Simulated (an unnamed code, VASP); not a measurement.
## In2O: VASP beside the unnamed code

Wanted: the spread between two codes on one cell, functional and k mesh. The cell is generated by rule, not measured, and may not be a known phase. The cell is taken from a series of runs on this material, whose earlier steps may have relaxed, scaled, displaced or heated it; both programs get it as it stands.

Main program and level: unnamed code; plane waves, with VASP 6.6.1 beside it; PBEsol.

The structure was built from a prototype and need not be the compound's stable phase.

## 1. The structure

The structure is orthorhombic, space group Cmce (No. 64). The conventional cell has a = 7.105 Å, b = 7.105 Å, c = 10.048 Å, α = 90.00°, β = 90.00°, γ = 90.00°. O has 4 In at 2.11 to 2.24 Å nearest. Nearest to In lie 2 O at 2.18 Å. Nearest to In lie 2 O at 2.24 Å. Nearest to In lie 2 O at 2.11 Å. Farther neighbours and most contacts between anions are not listed.

## 2. The unnamed code: single point, PBEsol, pair 1

The unnamed code runs on its default PAW (the set named soft_2) files.

With cell and atoms fixed, the geometry can't cause a difference; cores, projectors, grids and the points listed under the comparison can.

Input file input.yaml:

```yaml
crystal:
  lattice:
    - [5.0239327562, 0.0, 0.0]
    - [0.0, 5.0239327562, 0.0]
    - [0.0, 0.0, 10.0478655124]
  atoms:
    - { symbol: O, position: [-0.0112598128, 0.0112598128, 0.0] }
    - { symbol: O, position: [0.0112598128, -0.0112598128, 0.5] }
    - { symbol: O, position: [0.4887401872, 0.5112598128, 0.25] }
    - { symbol: O, position: [0.5112598128, 0.4887401872, 0.75] }
    - { symbol: In, position: [0.2508370652, 0.2491629348, 0.125] }
    - { symbol: In, position: [0.2491629348, 0.2508370652, 0.625] }
    - { symbol: In, position: [0.7508370652, 0.7491629348, 0.125] }
    - { symbol: In, position: [0.7491629348, 0.7508370652, 0.625] }
    - { symbol: In, position: [0.75, 0.25, 0.375] }
    - { symbol: In, position: [0.75, 0.25, 0.875] }
    - { symbol: In, position: [0.25, 0.75, 0.375] }
    - { symbol: In, position: [0.25, 0.75, 0.875] }
kpoints:
  mp_grid: { grid: [8, 8, 4] }
hamiltonian:
  xc: pbesol
scf:
  occupations: { method: methfessel_paxton, width: 0.2 }
output:
  forces: true
  stress: true
  eigenvalues: true
```

Launch:

```bash
dft run input.yaml --threads 8 --pin off --max-ram 14336MiB --backend cpu --events-out ev --progress --plain --runs-dir out
```

Numbers of over 12 decimals in the logs are rounded to 6 here.

Log:

```text
Engine: dft, x86_64-unknown-linux-gnu
Pseudopotentials: kind: paw
Pseudopotential: O, paw, valence charge 6, recommended cutoff 420 eV (normal), O.paw
Pseudopotential: In, paw, valence charge 13, recommended cutoff 420 eV (normal), In.paw
Functional definition: PBEsol
  exchange = pbesol_x
  correlation = pbesol_c
Crystal: 12 atoms, lattice volume = 253.607 Å³
Basis set: ecut = 420 eV, 5013 PW (Γ), exchange–correlation on 72×72×144 points (8 copies of the dense FFT grid, shifted against one another)
Bands: 77, of which v1, the nominal top of the filled ones, is band 64 counted from 1 (63 counted from 0)
Symmetry: 8 space group operations
Space group: Cmce (ITA 64), of the structure as read, at distance tolerance 6.3e-5 Å
k-points: 63 of 256
Non-local potential: O, projectors of the file, l = 0: 2, l = 1: 2, l = 2: 1
Non-local potential: In, projectors of the file, l = 0: 2, l = 1: 2, l = 2: 2, l = 3: 2
PAW form: soft (Blöchl's): semilocal exchange-correlation on the pseudo side does not see the compensation charge
PAW frozen core: O, regenerated for the run's functional, and the local potential with it (the file was generated under x = pbe(κ = 0.804, μ = 0.219515), c = pbe(β = 0.066725))
PAW frozen core: In, regenerated for the run's functional, and the local potential with it (the file was generated under x = pbe(κ = 0.804, μ = 0.219515), c = pbe(β = 0.066725))
PAW one-centre angular grid: O, 110 points (default); XC on 64 Gauss nodes
PAW one-centre angular grid: In, 590 points (default); XC on 64 Gauss nodes
Initial density: superposition of atomic densities (neutral atoms: chi_scale 0, normalization atom), corrected by the library's trained network
Initial wavefunctions: pseudopotential atomic-orbital guess
Functional: x = pbesol(κ = 0.804, μ = 0.123457), c = pbesol(β = 0.046)
SCF iter   1: F=—  HF=-46440.250325 eV  |F-HF|=—  |Δ(HF+E_count)|=         —  Δρ=1.10e-2  dr2=2.38e-1  ethr=1.77e-3  ⟨swp⟩=7.2  Hψ=18054  notcnv=0
preconditioner: auto → Kerker (q_TF=auto, 2.434 Å⁻¹)  [metal: Δε(μ)=0.028 eV  Ē_g=14.075 eV  σ=0.200 eV  W_gap=0.12  n_scr=54 (ndim 8)  ℏωp=26.4 eV  f_vac=0.000  D(μ)=5.14/eV (n_scr^D=38)]
SCF iter   2: F=—  HF=-46440.200202 eV  |F-HF|=—  |Δ(HF+E_count)|=   5.01e-2  S|Δr|=    0.00e0  Δρ=4.50e-3  dr2=4.34e-2  ethr=1.86e-4  ⟨swp⟩=2.0  Hψ=9446  notcnv=0  defer=1
SCF iter   3: F=—  HF=-46440.193270 eV  |F-HF|=—  |Δ(HF+E_count)|=   6.93e-3  S|Δr|=    0.00e0  Δρ=1.18e-3  dr2=3.42e-3  ethr=3.39e-5  ⟨swp⟩=3.0  Hψ=8869  notcnv=0  defer=1
SCF iter   4: F=—  HF=-46440.193020 eV  |F-HF|=—  |Δ(HF+E_count)|=   2.49e-4  S|Δr|=    0.00e0  Δρ=1.85e-4  dr2=9.87e-5  ethr=2.67e-6  ⟨swp⟩=1.7  Hψ=6843  notcnv=0  defer=1
SCF iter   5: F=—  HF=-46440.193171 eV  |F-HF|=—  |Δ(HF+E_count)|=   1.51e-4  S|Δr|=    0.00e0  Δρ=4.12e-5  dr2=3.46e-6  ethr=7.71e-8  ⟨swp⟩=3.0  Hψ=8842  notcnv=0  defer=1
SCF iter   6: F=—  HF=-46440.193172 eV  |F-HF|=—  |Δ(HF+E_count)|=   4.98e-7  S|Δr|=    0.00e0  Δρ=1.10e-5  dr2=3.79e-7  ethr=2.70e-9  ⟨swp⟩=2.0  Hψ=8320  notcnv=0  defer=1
SCF iter   7: F=-46440.193172 eV  HF=-46440.193172 eV  |F-HF|=1.26e-8  |Δ(HF+E_count)|=   6.80e-8  S|Δr|=    0.00e0  Δρ=3.56e-6  dr2=4.28e-8  ethr=7.81e-11  ⟨swp⟩=10.3  Hψ=19973  notcnv=0
SCF 1 converged in 7 iterations: F = -46440.193172 eV  dr2 = 4.28e-8
  greatest PAW one-centre occupation: 0.987 electrons in one spin orbital (limit 2), on the In atom at site 8 (counted from 0), in its partial waves of l = 2
SCF converged after 7 iterations
Stability not checked: this state was not tested for a lower state beside it, because cold or Methfessel-Paxton smearing, or corrected tetrahedra, fill the levels in a way that the test cannot read (fill_not_monotonic; see scf.lower_state_search)
Free energy (F): -46440.193172 eV
Harris-Foulkes:  -46440.193172 eV  (|F-HF|=1.26e-8)
Internal energy: -46440.206571 eV  (E = F + TS)
E sigma→0 (E₀):  -46440.196522 eV
Entropy (-TS):   0.013399 eV (1.117 meV/atom)
Fermi energy:    8.859709 eV
--- Per-component energies (eV) ---
  E_band       = -327.772864
  E_kinetic    = 2637.054712
  E_local      = -10822.348050  (includes V_loc(G=0)·N_el)
  E_nonlocal   = 3148.855091
  E_hartree    = 4220.796108
  E_xc         = -1990.860502
  E_vxc        = -1162.186684  (∫ρ·V_xc dr)
  E_paw        = -33286.027615  (= ΣΔE_a)
  E_vpaw       = -2570.767270  (= ΣTr[D̂ρ^β])
  E_aug_tail   = 0.009675  (compensation charges beyond the density's cutoff)
  E_ewald      = -10349.714362
  E_core_change = 2.028372  (= ΣΔE_core)
  E_smearing   = 0.013399  (= −TS)
  E_closure    = 0.000000  (closes the sum)
  Σ components = -46440.193172   (vs F -46440.193172, Δ=0.00e0)
--- Forces (eV/Å), atoms counted from 1 ---
  atom   1  O     -0.11468272     0.11468272     0.00187084
  atom   2  O      0.11468272    -0.11468272     0.00187084
  atom   3  O     -0.11468272     0.11468272    -0.00187084
  atom   4  O      0.11468272    -0.11468272    -0.00187084
  atom   5  In     0.07451110    -0.07451110     0.00000000
  atom   6  In    -0.07451110     0.07451110     0.00000000
  atom   7  In     0.07451110    -0.07451110     0.00000000
  atom   8  In    -0.07451110     0.07451110     0.00000000
  atom   9  In     0.00000000     0.00000000     0.00000000
  atom  10  In     0.00000000     0.00000000     0.00000000
  atom  11  In    -0.00000000     0.00000000     0.00000000
  atom  12  In     0.00000000     0.00000000     0.00000000
  max |Σ_I F_I| component: 3.47e-18 eV/Å
--- Stress (GPa, compression-positive) ---
        0.164141      -0.018878       0.000000
       -0.018878       0.164141       0.000000
        0.000000       0.000000       0.161660
  P = ⅓ Tr σ = 0.1633 GPa (1.633 kbar)
--- Band table (eV; the first three rows and the last of 63) ---
  k-point 0: bands = [... 60 lower, 7.0464, 8.7922, 8.8023, 9.5310, 9.6415, 10.2030, 10.2060, 10.3250, ... 9 higher]
  k-point 1: bands = [... 60 lower, 7.2709, 8.0489, 9.5808, 9.7060, 9.7154, 10.1162, 10.1221, 10.1498, ... 9 higher]
  k-point 2: bands = [... 60 lower, 7.5187, 7.5187, 9.7779, 9.7779, 9.9009, 9.9009, 10.0786, 10.0786, ... 9 higher]
  k-point 62: bands = [... 60 lower, 8.3779, 8.3779, 8.3892, 8.3892, 8.8149, 8.8149, 8.8532, 8.8532, ... 9 higher]
```

Run time: 5.7 s. Hardware: 8 threads of Intel Xeon Platinum 8488C (Sapphire Rapids), shared host; peak memory 1.7 GiB.

In the SCF lines HF is the Harris–Foulkes energy and dr2 the Hartree energy of the density residual, in eV; the loop may stop once dr2 is under the threshold and the program's other checks hold. Hψ counts applications of the Hamiltonian.

The run ends at a pressure of 0.16 GPa, with forces up to 0.16 eV/Å.

## 3. VASP: single point, PBEsol, pair 1

The same cell, functional, mesh and smearing now go to VASP, with its own data sets.

Lines of VASP's logs that name or quote its potential files are left out.

Input file INCAR:

```
SYSTEM = In2O
PREC = Accurate
ENCUT = 600
EDIFF = 1E-06
NELM = 120
ISMEAR = 1
SIGMA = 0.2
LREAL = .FALSE.
ALGO = Normal
GGA = PS
NBANDS = 79
LORBIT = 11
LWAVE = .FALSE.
LCHARG = .FALSE.
ISIF = 2
LASPH = .TRUE.
GGA_COMPAT = .FALSE.
KPAR = 2
```

Input file POSCAR:

```
In2O
1.0
    5.0239327562      0.0000000000      0.0000000000
    0.0000000000      5.0239327562      0.0000000000
    0.0000000000      0.0000000000     10.0478655124
O In
4 8
Direct
    0.9887401872      0.0112598128      0.0000000000
    0.0112598128      0.9887401872      0.5000000000
    0.4887401872      0.5112598128      0.2500000000
    0.5112598128      0.4887401872      0.7500000000
    0.2508370652      0.2491629348      0.1250000000
    0.2491629348      0.2508370652      0.6250000000
    0.7508370652      0.7491629348      0.1250000000
    0.7491629348      0.7508370652      0.6250000000
    0.7500000000      0.2500000000      0.3750000000
    0.7500000000      0.2500000000      0.8750000000
    0.2500000000      0.7500000000      0.3750000000
    0.2500000000      0.7500000000      0.8750000000
```

Input file KPOINTS:

```
Automatic mesh
0
Gamma
8 8 4
0 0 0
```

Potentials, in the order of the species: O and In_d (PBE family, release 64).

Launch:

```bash
mpirun -np 2 vasp_std
```

Log:

```text
[banner, memory and clock lines left out]
running    2 mpi-ranks, on    1 nodes
 distrk:  each k-point on    1 cores,    2 groups
 distr:  one band on    1 cores,    1 groups

 POSCAR found type information on POSCAR O In
 POSCAR found :  2 types and      12 ions
|                                                                             |
|               ----> ADVICE to this user running VASP <----                  |
|                                                                             |
|     You enforced a specific xc type in the INCAR file but a different       |
|     [... a line on the potential file left out ...]
|     I HOPE YOU KNOW WHAT YOU ARE DOING!                                     |
|                                                                             |

 LDA part: xc-table for (Slater+PW92), standard interpolation
 POSCAR, INCAR and KPOINTS ok, starting setup
 FFT: planning ... GRIDC
 FFT: planning ... GRID_SOFT
 FFT: planning ... GRID
 WAVECAR not read
 entering main loop
       N       E                     dE             d eps       ncg     rms          rms(c)
DAV:   1     0.174617487095E+04    0.17462E+04   -0.62416E+04 10062   0.242E+03
DAV:   2     0.323523928737E+03   -0.14227E+04   -0.13737E+04  9954   0.659E+02
DAV:   3    -0.879193736907E+01   -0.33232E+03   -0.31329E+03 10495   0.275E+02
DAV:   4    -0.565587395714E+02   -0.47767E+02   -0.46131E+02 12748   0.947E+01
DAV:   5    -0.580265373386E+02   -0.14678E+01   -0.14580E+01 12045   0.186E+01    0.204E+01
DAV:   6    -0.489279851931E+02    0.90986E+01   -0.44553E+01 14086   0.412E+01    0.255E+01
DAV:   7    -0.486977360808E+02    0.23025E+00   -0.83883E+00 11621   0.120E+01    0.631E+00
DAV:   8    -0.485454855931E+02    0.15225E+00   -0.20417E+00 14377   0.489E+00    0.289E+00
DAV:   9    -0.485070931674E+02    0.38392E-01   -0.26112E-01 12900   0.397E+00    0.157E+00
DAV:  10    -0.484778258857E+02    0.29267E-01   -0.89343E-02 12910   0.197E+00    0.377E-01
DAV:  11    -0.484799952717E+02   -0.21694E-02   -0.28374E-02 13277   0.674E-01    0.215E-01
DAV:  12    -0.484797752877E+02    0.21998E-03   -0.11537E-03 14332   0.183E-01    0.136E-01
DAV:  13    -0.484796883005E+02    0.86987E-04   -0.59357E-04 14725   0.121E-01    0.345E-02
DAV:  14    -0.484796795637E+02    0.87368E-05   -0.40746E-05 15007   0.548E-02    0.376E-02
DAV:  15    -0.484796779996E+02    0.15641E-05   -0.56964E-06  9524   0.198E-02    0.137E-02
DAV:  16    -0.484796775530E+02    0.44666E-06   -0.45208E-06  9297   0.132E-02
   1 F= -.48479678E+02 E0= -.48484204E+02  d E =0.135804E-01
```

Hardware: 2 MPI ranks of Intel Xeon Platinum 8488C (Sapphire Rapids), shared host.

Parts of OUTCAR (step 3):

```text
ion  position               nearest neighbor table
   1  0.989  0.011  0.000-  10 2.11   7 2.18   5 2.18  12 2.24
   2  0.011  0.989  0.500-  11 2.11   8 2.18   6 2.18   9 2.24
   3  0.489  0.511  0.250-  11 2.11   7 2.18   5 2.18   9 2.24
   4  0.511  0.489  0.750-  10 2.11   8 2.18   6 2.18  12 2.24
   5  0.251  0.249  0.125-   1 2.18   3 2.18   9 3.55  10 3.55  11 3.55  12 3.55   7 3.55   7 3.55
                             7 3.55   7 3.55  11 3.56   9 3.56  10 3.56  12 3.56
   6  0.249  0.251  0.625-   2 2.18   4 2.18   9 3.55  10 3.55  11 3.55  12 3.55   8 3.55   8 3.55
                             8 3.55   8 3.55  11 3.56  12 3.56   9 3.56  10 3.56
   7  0.751  0.749  0.125-   1 2.18   3 2.18   9 3.55  10 3.55  11 3.55  12 3.55   5 3.55   5 3.55
                             5 3.55   5 3.55   9 3.56  11 3.56  12 3.56  10 3.56
   8  0.749  0.751  0.625-   2 2.18   4 2.18   9 3.55  10 3.55  11 3.55  12 3.55   6 3.55   6 3.55
                             6 3.55   6 3.55   9 3.56  10 3.56  11 3.56  12 3.56
   9  0.750  0.250  0.375-   2 2.24   3 2.24   5 3.55   6 3.55   7 3.55   8 3.55  11 3.55  11 3.55
                            11 3.55  11 3.55   8 3.56   6 3.56   5 3.56   7 3.56
  10  0.750  0.250  0.875-   1 2.11   4 2.11   5 3.55   6 3.55   7 3.55   8 3.55  12 3.55  12 3.55
                            12 3.55  12 3.55   8 3.56   6 3.56   5 3.56   7 3.56
  11  0.250  0.750  0.375-   2 2.11   3 2.11   5 3.55   6 3.55   7 3.55   8 3.55   9 3.55   9 3.55
                             9 3.55   9 3.55   6 3.56   8 3.56   7 3.56   5 3.56
  12  0.250  0.750  0.875-   1 2.24   4 2.24   5 3.55   6 3.55   7 3.55   8 3.55  10 3.55  10 3.55
                            10 3.55  10 3.55   6 3.56   8 3.56   7 3.56   5 3.56

  LATTYP: Found a simple tetragonal cell.
 ALAT       =     5.0239327562
 C/A-ratio  =     2.0000000000

 Subroutine GETGRP returns: Found  8 space group operations
 (whereof  2 operations were pure point group operations)

The static configuration has the point symmetry C_1h.
 The point group associated with its full space group is D_2h.

 Found     63 irreducible k-points:

   k-points           NKPTS =     63   k-points in BZ     NKDIM =     63   number of bands    NBANDS=     79

   dimension x,y,z NGX =    40 NGY =   40 NGZ =   80
   dimension x,y,z NGXF=    80 NGYF=   80 NGZF=  160

   ENCUT  =  600.0 eV  44.10 Ry    6.64 a.u.  10.03 10.03 20.07*2*pi/ulx,y,z

   NELECT =     128.0000    total number of electrons

 k-points in reciprocal lattice and weights: Automatic mesh
   0.00000000  0.00000000  0.00000000       0.004
   0.12500000  0.00000000  0.00000000       0.016
   0.25000000  0.00000000  0.00000000       0.016
   0.37500000  0.00000000  0.00000000       0.016
   0.50000000  0.00000000  0.00000000       0.008
   0.12500000  0.12500000  0.00000000       0.008
  -0.12500000  0.12500000  0.00000000       0.008
   0.25000000  0.12500000  0.00000000       0.016
  -0.12500000  0.25000000  0.00000000       0.016
[...]
0.50000000  0.37500000  0.50000000       0.016
   0.50000000  0.50000000  0.50000000       0.004

 average (electrostatic) potential at core
       1 -69.4892       2 -69.4892       3 -69.4892       4 -69.4892       5 -94.7138
       6 -94.7138       7 -94.7138       8 -94.7138       9 -94.6256      10 -94.8428
      11 -94.8428      12 -94.6256

 E-fermi :   6.2337

 k-point     1 :       0.0000    0.0000    0.0000
  band No.  band energies     occupation
    ...
     59       3.8705      2.00000
     60       4.4091      2.00000
     61       4.4171      2.00000
     62       6.1638      1.55316
     63       6.1733      1.48618
     64       6.9065     -0.00002
     65       7.0159     -0.00000
     66       7.5792     -0.00000
     67       7.5827     -0.00000
     68       7.7011     -0.00000
    ...

 k-point     2 :       0.1250    0.0000    0.0000
  band No.  band energies     occupation
    ...
     59       3.8513      2.00000
     60       4.5307      2.00000
     61       4.6419      2.00000
     62       6.0043      2.06885
     63       6.0065      2.06819
     64       7.0495     -0.00000
     65       7.1451     -0.00000
     66       7.3864     -0.00000
     67       7.5104     -0.00000
     68       7.6315     -0.00000
    ...

 k-point     3 :       0.2500    0.0000    0.0000
  band No.  band energies     occupation
    ...
     59       3.7146      2.00000
     60       4.8722      2.00000
     61       4.9057      2.00000
     62       5.8168      2.01206
     63       5.8243      2.01371
     64       7.1440     -0.00000
     65       7.1918     -0.00000
     66       7.3104     -0.00000
     67       7.4537     -0.00000
     68       7.5209     -0.00000
    ...

  Total        0.4728525      0.4728525      0.4746349     -0.0328222      0.0000000      0.0000000
  in kB        2.9872726      2.9872726      2.9985329     -0.2073561      0.0000000      0.0000000
  external PRESSURE =       2.9910260 kB  Pullay stress =       0.0000000 kB

  energy-cutoff  :      600.00
  volume of cell :      253.61
      direct lattice vectors                 reciprocal lattice vectors
     5.023932756  0.000000000  0.000000000     0.199047250  0.000000000  0.000000000
     0.000000000  5.023932756  0.000000000     0.000000000  0.199047250  0.000000000
     0.000000000  0.000000000 10.047865512     0.000000000  0.000000000  0.099523625

 POSITION                                       TOTAL-FORCE (eV/Angst)
 -----------------------------------------------------------------------------------
      4.96736      0.05657      0.00000        -0.107498      0.107498      0.003182
      0.05657      4.96736      5.02393         0.107498     -0.107498      0.003182
      2.45540      2.56853      2.51197        -0.107498      0.107498     -0.003182
      2.56853      2.45540      7.53590         0.107498     -0.107498     -0.003182
      1.26019      1.25178      1.25598         0.075678     -0.075678     -0.000000
      1.25178      1.26019      6.27992        -0.075678      0.075678     -0.000000
      3.77215      3.76374      1.25598         0.075678     -0.075678     -0.000000
      3.76374      3.77215      6.27992        -0.075678      0.075678     -0.000000
      3.76795      1.25598      3.76795        -0.000000      0.000000     -0.000000
      3.76795      1.25598      8.79188        -0.000000      0.000000     -0.000000
      1.25598      3.76795      3.76795        -0.000000      0.000000     -0.000000
      1.25598      3.76795      8.79188         0.000000      0.000000     -0.000000
 -----------------------------------------------------------------------------------
    total drift:                                0.000000      0.000000     -0.000000

  FREE ENERGIE OF THE ION-ELECTRON SYSTEM (eV)
  ---------------------------------------------------
  free  energy   TOTEN  =       -48.4796775530 eV

  energy  without entropy=      -48.4932579202  energy(sigma->0) =      -48.48420434

 total charge
# of ion       s       p       d       tot
------------------------------------------
    1        1.593   3.382   0.000   4.975
    2        1.593   3.382   0.000   4.975
    3        1.593   3.382   0.000   4.975
    4        1.593   3.382   0.000   4.975
    5        0.852   0.503   9.922  11.277
    6        0.852   0.503   9.922  11.277
    7        0.852   0.503   9.922  11.277
    8        0.852   0.503   9.922  11.277
    9        0.883   0.473   9.908  11.264
   10        0.821   0.541   9.939  11.301
   11        0.821   0.541   9.939  11.301
   12        0.883   0.473   9.908  11.264
--------------------------------------------------
tot         13.188  17.567  79.384 110.139

[... 3 further parts left out ...]
```

The run ends at a pressure of 0.30 GPa, with forces up to 0.15 eV/Å.

## 4. Comparison

Known differences besides the potentials themselves: the cutoff is 420 eV in the unnamed code and 600 eV in VASP; the unnamed code makes its cores anew for this functional, VASP keeps those of its PBE data sets. Total energies have different zeros and are not compared.

Both answers:

```
      quantity  unnamed  VASP  difference
pressure (GPa)    0.16  0.30       -0.14
```

Forces on 7 of the 12 atoms, those with the largest forces and the largest differences (eV/Å; atoms numbered as in POSCAR):

```
atom        unnamed x, y, z           VASP x, y, z
  O1   -0.115, 0.115, 0.002   -0.107, 0.107, 0.003
  O2   0.115, -0.115, 0.002   0.107, -0.107, 0.003
  O3  -0.115, 0.115, -0.002  -0.107, 0.107, -0.003
  O4  0.115, -0.115, -0.002  0.107, -0.107, -0.003
 In5   0.075, -0.075, 0.000   0.076, -0.076, 0.000
 In6   -0.075, 0.075, 0.000   -0.076, 0.076, 0.000
 In7   0.075, -0.075, 0.000   0.076, -0.076, 0.000
```

The forces differ by 3.5 meV/Å r.m.s., which is 5.6 % of the r.m.s. force of 0.062 eV/Å (both taken over all components).

(Part 1 of 2 ends here.)

[Lines on the potential files, build, host, timing and source positions are cut from VASP's logs without a mark.]

[Logs are printed without paths, hosts, clocks, repeated set-up lines and the standing remarks that a program may print on its own settings, such as how far it seeks lower states.]

[Hosts, paths, dates, database ids (printed as entryN), source tags and the programs' standing remarks are cut or masked in the printed files.]

[VASP runs that did not converge can be left out without a line of their own.]
